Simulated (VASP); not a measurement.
Computed with PBE GGA with spin-orbit coupling, VASP's PBE PAW potentials (set 64) (plane waves; VASP).

VASP ran on this input.

INCAR:
```
! general
SYSTEM       =GaN
PREC         =Accurate
ENCUT        =400
LREAL        =F
LASPH        =T

! electronic loop
EDIFF        =1E-6
NELM         =100
ALGO         =Normal
LMAXMIX      =4

! smearing
ISMEAR       =0
SIGMA        =0.01

! functional
GGA          =PE
GGA_COMPAT   =F

! spin
MAGMOM       =12*0.0
LSORBIT      =T
LNONCOLLINEAR=T

! ions
ISIF         =2

! output
LWAVE        =F
LCHARG       =F
LORBIT       =11
```

### KPOINTS
```
Automatic
0
Gamma
 10 10 5
0 0 0
```

POSCAR:
```
GaN
1
    3.1889300000     0.0000000000     0.0000000000
   -1.5944650000     2.7616940000     0.0000000000
    0.0000000000     0.0000000000     5.1923600000
Ga N
2 2
Direct
  0.6666670000   0.3333330000   0.4990800000
  0.3333330000   0.6666670000   0.9990800000
  0.6666670000   0.3333330000   0.8759200000
  0.3333330000   0.6666670000   0.3759200000
```

POTCAR, in this order: Ga_d N (PBE.64 set). Program: vasp_ncl.

At this cut-off the stress carries a Pulay error, which pulls relaxed volumes low.

### Question
Predict the energy per atom (σ→0), pressure.

### Answer

```json
{
 "energy per atom (σ→0)": "-6.079 eV/atom",
 "pressure": "1.73 GPa"
}
```

### OSZICAR
```
...
DAV:   8    -0.243316693791E+02    0.65121E-02   -0.23286E-01  9156   0.797E+00    0.717E-01
DAV:   9    -0.243158606361E+02    0.15809E-01   -0.82276E-02  9720   0.505E+00    0.304E-01
DAV:  10    -0.243166198082E+02   -0.75917E-03   -0.70471E-03  7076   0.771E-01    0.139E-01
DAV:  11    -0.243167315421E+02   -0.11173E-03   -0.42228E-04  8228   0.310E-01    0.441E-02
DAV:  12    -0.243167359339E+02   -0.43918E-05   -0.18062E-04 10528   0.167E-01    0.165E-02
DAV:  13    -0.243167384821E+02   -0.25482E-05   -0.45759E-05  6912   0.846E-02    0.976E-03
DAV:  14    -0.243167385732E+02   -0.91133E-07   -0.66636E-06  6716   0.211E-02
   1 F= -.24316739E+02 E0= -.24316739E+02  d E =-.302984E-16  mag=     0.0000     0.0000    -0.0000
```

The structure comes from a computed database's GaN entry (P6_3mc); how it stands against other phases isn't given here. The cell was not relaxed at this level. The run is one of a series of settings (GGA_COMPAT = .FALSE., LNONCOLLINEAR = .TRUE., LSORBIT = .TRUE., MAGMOM = 0.0 0.0 0.0 0.0 0.0 0.0 0.0 0.0 0.0 0.0 0.0 0.0, program vasp_ncl against the base run), some of them coarse on purpose.
